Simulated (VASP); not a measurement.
# RuSeS (P6_3mc) in VASP: single point with r2SCAN+rVV10

Aim: the single point of RuSeS with r2SCAN+rVV10.

Everything below comes from runs of VASP 6.6.1. Logs are shortened: lines on timing, memory, paths and dates and some standing lists are left out, and cuts for length are marked.

## (1) The cell of the first run

Symmetry: P6_3mc, No. 186, hexagonal system. Conventional cell: a = 3.501 Å, b = 3.501 Å, c = 10.960 Å, α = 90.00°, β = 90.00°, γ = 120.00°. Ru (site symmetry 3m) has 3 S at 2.27 Å and 3 Se at 2.57 Å within 3.0 Å. Se (site symmetry 3m) has 3 Ru at 2.57 Å and 6 S at 3.31 to 3.50 Å and 6 Se at 3.50 Å within 3.6 Å. S (site symmetry 3m) has 3 Ru at 2.27 Å within 3.0 Å.

## (2) Single point, r2SCAN+rVV10

Contents of POSCAR:

```
RuSeS
1.0
    3.5006821809      0.0000000030      0.0000000000
   -1.7503410931      3.0316796978      0.0000000000
    0.0000000000      0.0000000000     10.9602099207
Ru Se S
2 2 2
Direct
    0.3333333333      0.6666666667      0.2805429260
    0.6666666667      0.3333333333      0.7805429260
    0.0000000000      0.0000000000     -0.0751431665
    0.0000000000      0.0000000000      0.4248568335
    0.3333333333      0.6666666667      0.6854012406
    0.6666666667      0.3333333333      0.1854012406
```

Contents of INCAR.step1:

```
SYSTEM = RuSeS
ALGO     = Normal         ! electronic algorithm
EDIFF    = 1E-5           ! SCF threshold, eV
ENCUT    = 550            ! plane-wave cutoff, eV
GGA      = PE             ! functional
GGA_COMPAT= .FALSE.      
ISMEAR   = -1             ! smearing method
LASPH    = .TRUE.         ! aspherical terms in the spheres
LCHARG   = .FALSE.        ! write CHGCAR
LREAL    = .FALSE.        ! projectors in reciprocal space
LWAVE    = .TRUE.         ! write WAVECAR
NBANDS   = 35             ! bands
NELM     = 120            ! most SCF steps
PREC     = Accurate       ! precision mode
SIGMA    = 0.03           ! smearing width, eV
```

Contents of INCAR.step2:

```
SYSTEM = RuSeS
ALGO     = Normal         ! electronic algorithm
BPARAM   = 11.95        
CPARAM   = 0.0093       
EDIFF    = 1E-6           ! SCF threshold, eV
ENCUT    = 550            ! plane-wave cutoff, eV
GGA_COMPAT= .FALSE.      
ISIF     = 2              ! what is computed and relaxed
ISMEAR   = -1             ! smearing method
ISTART   = 1            
IVDW_NL  = 2            
LASPH    = .TRUE.         ! aspherical terms in the spheres
LCHARG   = .TRUE.         ! write CHGCAR
LELF     = .TRUE.         ! ELF
LMIXTAU  = .TRUE.       
LREAL    = .FALSE.        ! projectors in reciprocal space
LUSE_VDW = .TRUE.       
LVHAR    = .TRUE.       
LWAVE    = .FALSE.        ! write WAVECAR
METAGGA  = R2SCAN         ! meta-GGA
NBANDS   = 35             ! bands
NELM     = 120            ! most SCF steps
PREC     = Accurate       ! precision mode
SIGMA    = 0.03           ! smearing width, eV
```

Contents of KPOINTS:

```
k-points
0
G
  12 12 4
  0 0 0
```

Potentials or basis: VASP PAW PBE potentials, release 64 (Ru_pv, Se, S).

Run with:

```console
cat potpaw_PBE.64/Ru_pv/POTCAR potpaw_PBE.64/Se/POTCAR potpaw_PBE.64/S/POTCAR > POTCAR
cp INCAR.step1 INCAR
mpirun -np 1 vasp_std > vasp.out
cp INCAR.step2 INCAR
mpirun -np 1 vasp_std > vasp.out
```

OUTCAR:

```text
SYSTEM = RuSeS
   BPARAM = 11.95
   EDIFF = 1E-6
   ENCUT = 550
   ISIF = 2
   ISMEAR = -1
   ISTART = 1
   IVDW_NL = 2
   LASPH = .TRUE.
   LREAL = .FALSE.
   METAGGA = R2SCAN
   NELM = 120
   PREC = Accurate

 ion  position               nearest neighbor table
   1  0.333  0.667  0.281-   6 2.27   6 2.27   6 2.27   4 2.57   4 2.57   4 2.57
   2  0.667  0.333  0.781-   5 2.27   5 2.27   5 2.27   3 2.57   3 2.57   3 2.57
   3  0.000  0.000  0.925-   2 2.57   2 2.57   2 2.57
   4  0.000  0.000  0.425-   1 2.57   1 2.57   1 2.57
   5  0.333  0.667  0.685-   2 2.27   2 2.27   2 2.27
   6  0.667  0.333  0.185-   1 2.27   1 2.27   1 2.27

  LATTYP: Found a hexagonal cell.
 ALAT       =     3.5006821809
 C/A-ratio  =     3.1308783129

  Lattice vectors:

 A1 = (   3.5006821809,   0.0000000030,   0.0000000000)
 A2 = (  -1.7503410931,   3.0316796978,   0.0000000000)
 A3 = (   0.0000000000,   0.0000000000,  10.9602099207)

Analysis of symmetry for initial positions (statically):
=====================================================================
 Subroutine PRICEL returns:
 Original cell was already a primitive cell.

 Routine SETGRP: Setting up the symmetry group for a
 hexagonal supercell.

 Subroutine GETGRP returns: Found 12 space group operations
 (whereof  6 operations were pure point group operations)
 out of a pool of 24 trial point group operations.

The static configuration has the point symmetry C_3v.
 The point group associated with its full space group is C_6v.

Analysis of symmetry for dynamics (positions and initial velocities):
=====================================================================
 Subroutine PRICEL returns:
 Original cell was already a primitive cell.

 Routine SETGRP: Setting up the symmetry group for a
 hexagonal supercell.

 Subroutine GETGRP returns: Found 12 space group operations
 (whereof  6 operations were pure point group operations)
 out of a pool of 24 trial point group operations.

The dynamic configuration has the point symmetry C_3v.
 The point group associated with its full space group is C_6v.

 Subroutine INISYM returns: Found 12 space group operations
 (whereof  6 operations are pure point group operations),
 and found     1 'primitive' translations

----------------------------------------------------------------------------------------

                                     Primitive cell

  volume of cell :     116.3201

  direct lattice vectors                    reciprocal lattice vectors
     3.500682181  0.000000003  0.000000000     0.285658608  0.164925075  0.000000000
    -1.750341093  3.031679698  0.000000000    -0.000000000  0.329850149  0.000000000
     0.000000000  0.000000000 10.960209921     0.000000000  0.000000000  0.091239128

  length of vectors
     3.500682181  3.500682181 10.960209921     0.329850149  0.329850149  0.091239128

  position of ions in fractional coordinates (direct lattice)
     0.333333333  0.666666667  0.280542926
     0.666666667  0.333333333  0.780542926
     0.000000000  0.000000000  0.924856834
     0.000000000  0.000000000  0.424856834
     0.333333333  0.666666667  0.685401241
     0.666666667  0.333333333  0.185401241

  ion indices of the primitive-cell ions
   primitive index   ion index
                 1           1
                 2           2
                 3           3
                 4           4
                 5           5
                 6           6

----------------------------------------------------------------------------------------

 KPOINTS: k-points

Automatic generation of k-mesh.
 Grid dimensions read from file:
 generate k-points for:   12   12    4

 Generating k-lattice:

  Cartesian coordinates                     Fractional coordinates (reciprocal lattice)
     0.023804884  0.013743756  0.000000000     0.083333333  0.000000000  0.000000000
    -0.000000000  0.027487512  0.000000000     0.000000000  0.083333333  0.000000000
     0.000000000  0.000000000  0.022809782     0.000000000  0.000000000  0.250000000

  Length of vectors
     0.027487512  0.027487512  0.022809782

  Shift w.r.t. Gamma in fractional coordinates (k-lattice)
     0.000000000  0.000000000  0.000000000

 Subroutine IBZKPT returns following result:
 ===========================================

 Found     57 irreducible k-points:

 Following reciprocal coordinates:
            Coordinates               Weight
  0.000000  0.000000  0.000000      1.000000
  0.083333  0.000000  0.000000      6.000000
  0.166667  0.000000  0.000000      6.000000
  0.250000  0.000000  0.000000      6.000000
  0.333333  0.000000  0.000000      6.000000
  0.416667  0.000000  0.000000      6.000000
[... 16 lines left out ...]
  0.250000  0.000000  0.250000     12.000000
  0.333333  0.000000  0.250000     12.000000
 [... further k-points ...]
   k-points           NKPTS =     57   k-points in BZ     NKDIM =     57   number of bands    NBANDS=     35
   number of dos      NEDOS =    301   number of ions     NIONS =      6
   total plane-waves  NPLWV =  65856
   dimension x,y,z NGX =    28 NGY =   28 NGZ =   84
   dimension x,y,z NGXF=    56 NGYF=   56 NGZF=  168
   ions per type =               2   2   2
   NGX,Y,Z   is equivalent  to a cutoff of  13.30, 13.30, 12.74 a.u.
   NGXF,Y,Z  is equivalent  to a cutoff of  26.59, 26.59, 25.48 a.u.
 SYSTEM =  RuSeS
   PREC   = accura    normal or accurate (medium, high low for compatibility)
   ISTART =      1    job   : 0-new  1-cont  2-samecut
   ICHARG =      0    charge: 1-file 2-atom 10-const
   ISPIN  =      1    spin polarized calculation?
   LNONCOLLINEAR =      F non collinear calculations
   LSORBIT =      F    spin-orbit coupling
   LASPH  =      T    aspherical Exc in radial PAW
   ENCUT  =  550.0 eV  40.42 Ry    6.36 a.u.   6.69  6.69 20.96*2*pi/ulx,y,z
   NELM   =    120;   NELMIN=  2; NELMDL=  0     # of ELM steps
   EDIFF  = 0.1E-05   stopping-criterion for ELM
   LREAL  =      F    real-space projection
   EDIFFG = 0.1E-04   stopping-criterion for IOM
   NSW    =      0    number of steps for IOM
   IBRION =     -1    ionic relax: 0-MD 1-quasi-New 2-CG
   NFREE  =      0    steps in history (QN), initial steepest desc. (CG)
   ISIF   =      2    stress and relaxation
   ISYM   =      2    0-nonsym 1-usesym 2-fastsym
   POTIM  = 0.5000    time-step for ionic-motion
   TEBEG  =    0.0;   TEEND  =   0.0 temperature during run
   PSTRESS=    0.0 pullay stress
   NELECT =      52.0000    total number of electrons
   NUPDOWN=      -1.0000    fix difference up-down
   EMIN   =  10.00;   EMAX   =-10.00  energy-range for DOS
   EFERMI =   0.00;   METHOD = LEGACY
   ISMEAR =    -1;   SIGMA  =   0.03  broadening in eV -4-tet -1-fermi 0-gaus
   EFERMI_NEDOS =   21; number of points for ismear=-14 and -15
   IALGO  =     38    algorithm
   IMIX   =      4    mixing-type and parameters
     AMIX     =   0.40;   BMIX     =  1.00
     AMIX_MAG =   1.60;   BMIX_MAG =  1.00
  volume/ion in A,a.u.               =      19.39       130.83
  Fermi-wavevector in a.u.,A,eV,Ry     =   1.251769  2.365501 21.319330  1.566927
  Thomas-Fermi vector in A             =   2.385701
   LORBIT       =      0    0 simple, 1 ext, 2 COOP (PROOUT), +10 PAW based schemes
   METAGGA = R2SCAN    functional components
   LHFCALC =     F    Hartree Fock is set to
   AEXX    =    0.0000 exact exchange contribution
   IVDW_NL    =     2    kernel type
   BPARAM     =11.9500
   IVDW    =     0    specifies the selected vdW correction
   LEPSILON=     F    determine dielectric tensor
   LRPA    =     F    only Hartree local field effects (RPA)
 non-spin polarized calculation
  energy-cutoff  :      550.00
  volume of cell :      116.32
 maximum number of plane-waves:      3462
 NGX is ok and might be reduce to    28
   NGX = 13   NGY = 13   NGZ = 41

 number of electron      51.9999994 magnetization

 Free energy of the ion-electron system (eV)
  ---------------------------------------------------
  ext. energy  EPLUGINS =         0.00000000
  ---------------------------------------------------
  free energy    TOTEN  =       -95.87712655 eV

  energy without entropy =      -95.86136180  energy(sigma->0) =      -95.86924417

 E-fermi :   5.8193     XC(G=0): -11.2439

 val. band max:        5.8115515952   @ k =   0.0000   0.0000   0.2500
 cond. band min:       5.8231643120   @ k =   0.2500   0.0000   0.2500
 fundamental gap:      0.0116127167
 Fermi energy:         5.8193116264

 k-point     1 :       0.0000    0.0000    0.0000
  band No.  band energies     occupation
      1     -38.2382      2.00000
      2     -38.2382      2.00000
      3     -38.2382      2.00000
      4     -38.2382      2.00000
      5     -38.2138      2.00000
      6     -38.2137      2.00000
[... 27 lines left out ...]
     34      12.2579      0.00000
     35      13.0470      0.00000

 k-point     2 :       0.0833    0.0000    0.0000
  band No.  band energies     occupation
      1     -38.2429      2.00000
      2     -38.2429      2.00000
      3     -38.2393      2.00000
      4     -38.2393      2.00000
      5     -38.2130      2.00000
      6     -38.2129      2.00000
[... 27 lines left out ...]
     34      12.7120      0.00000
     35      13.4720      0.00000

 k-point     3 :       0.1667    0.0000    0.0000
  band No.  band energies     occupation
      1     -38.2557      2.00000
      2     -38.2557      2.00000
      3     -38.2424      2.00000
      4     -38.2423      2.00000
      5     -38.2109      2.00000
      6     -38.2108      2.00000
[... 27 lines left out ...]
     34      13.5412      0.00000
     35      14.2370      0.00000

 k-point     4 :       0.2500    0.0000    0.0000
  band No.  band energies     occupation
      1     -38.2731      2.00000
      2     -38.2731      2.00000
      3     -38.2465      2.00000
      4     -38.2465      2.00000
      5     -38.2080      2.00000
      6     -38.2080      2.00000
[... 27 lines left out ...]
     34      13.4102      0.00000
     35      13.9918      0.00000

 k-point     5 :       0.3333    0.0000    0.0000
  band No.  band energies     occupation
      1     -38.2904      2.00000
      2     -38.2904      2.00000
      3     -38.2506      2.00000
      4     -38.2506      2.00000
      5     -38.2052      2.00000
      6     -38.2052      2.00000
[... 638 lines left out ...]
 k-point    22 :       0.1667    0.0000    0.2500
  band No.  band energies     occupation
      1     -38.2557      2.00000
      2     -38.2557      2.00000
      3     -38.2423      2.00000
      4     -38.2423      2.00000
      5     -38.2109      2.00000
      6     -38.2108      2.00000
[... 27 lines left out ...]
     34      13.4044      0.00000
     35      14.2254      0.00000

 k-point    23 :       0.2500    0.0000    0.2500
  band No.  band energies     occupation
      1     -38.2731      2.00000
      2     -38.2731      2.00000
      3     -38.2465      2.00000
      4     -38.2465      2.00000
      5     -38.2080      2.00000
      6     -38.2080      2.00000
[... 27 lines left out ...]
     34      13.2879      0.00000
     35      14.0561      0.00000

 k-point    24 :       0.3333    0.0000    0.2500
  band No.  band energies     occupation
      1     -38.2904      2.00000
      2     -38.2904      2.00000
      3     -38.2506      2.00000
      4     -38.2506      2.00000
      5     -38.2052      2.00000
      6     -38.2052      2.00000
[... 27 lines left out ...]
     34      12.7854      0.00000
     35      13.1733      0.00000

 [... further k-points ...]

------------------------ aborting loop because EDIFF is reached ----------------------------------------

  FORCE on cell =-STRESS in cart. coord.  units (eV):
  Direction    XX          YY          ZZ          XY          YZ          ZX
  --------------------------------------------------------------------------------------
  -------------------------------------------------------------------------------------
  Total        0.1642105      0.1642105      0.1978146     -0.0000000      0.0000000      0.0000000
  in kB        2.2618130      2.2618130      2.7246708     -0.0000000      0.0000000      0.0000000
  external PRESSURE =       2.4160989 kB  Pullay stress =       0.0000000 kB

 VOLUME and BASIS-vectors are now :
 -----------------------------------------------------------------------------
  energy-cutoff  :      550.00
  volume of cell :      116.32
      direct lattice vectors                 reciprocal lattice vectors
     3.500682181  0.000000003  0.000000000     0.285658608  0.164925075  0.000000000
    -1.750341093  3.031679698  0.000000000    -0.000000000  0.329850149  0.000000000
     0.000000000  0.000000000 10.960209921     0.000000000  0.000000000  0.091239128

 POSITION                                       TOTAL-FORCE (eV/Angst)
 -----------------------------------------------------------------------------------
     -0.00000      2.02112      3.07481        -0.000000     -0.000000     -0.019393
      1.75034      1.01056      8.55491         0.000000      0.000000     -0.019393
      0.00000      0.00000     10.13663        -0.000000     -0.000000      0.039347
      0.00000      0.00000      4.65652        -0.000000      0.000000      0.039347
     -0.00000      2.02112      7.51214         0.000000      0.000000     -0.019954
      1.75034      1.01056      2.03204         0.000000     -0.000000     -0.019954
 -----------------------------------------------------------------------------------
    total drift:                               -0.000000     -0.000000      0.000552

  FREE ENERGIE OF THE ION-ELECTRON SYSTEM (eV)
  ---------------------------------------------------
  free  energy   TOTEN  =       -95.8771265475 eV

  energy  without entropy=      -95.8613618023  energy(sigma->0) =      -95.86924417
```

Run time: 39 min. Hardware: 1 thread of Intel Xeon 8259CL, shared host; peak memory 0.66 GiB.

What came out:

```yaml
Free_energy: -95.8771 eV
Pressure: 0.2 GPa
Largest_force: 0.039 eV/Å
Band_gap_on_the_k_mesh: zero (bands 26 and 27 overlap by 0.84 eV)
```

Forces in eV/Å, atoms in the order of the input:
```
Ru   0.000  0.000 -0.019
Ru   0.000  0.000 -0.019
Se   0.000  0.000  0.039
Se   0.000  0.000  0.039
S    0.000  0.000 -0.020
S    0.000  0.000 -0.020
```

Levels at points of the mesh, in eV from the Fermi level:
```tsv
k point	band 24	band 25	band 26	band 27	band 28	band 29
(0.00, 0.00, 0.00)	-0.18	0.03	0.03	0.45	0.82	3.46
(0.50, 0.00, 0.00)	-0.96	-0.91	-0.84	-0.56	-0.46	2.83
(0.00, 0.00, 0.50)	-0.08	-0.08	-0.08	0.60	0.60	3.65
(0.50, 0.00, 0.50)	-0.97	-0.88	-0.88	-0.51	-0.51	3.03
```

Caveat: the PAW data sets were made with another functional, which shifts forces and pressure a little.
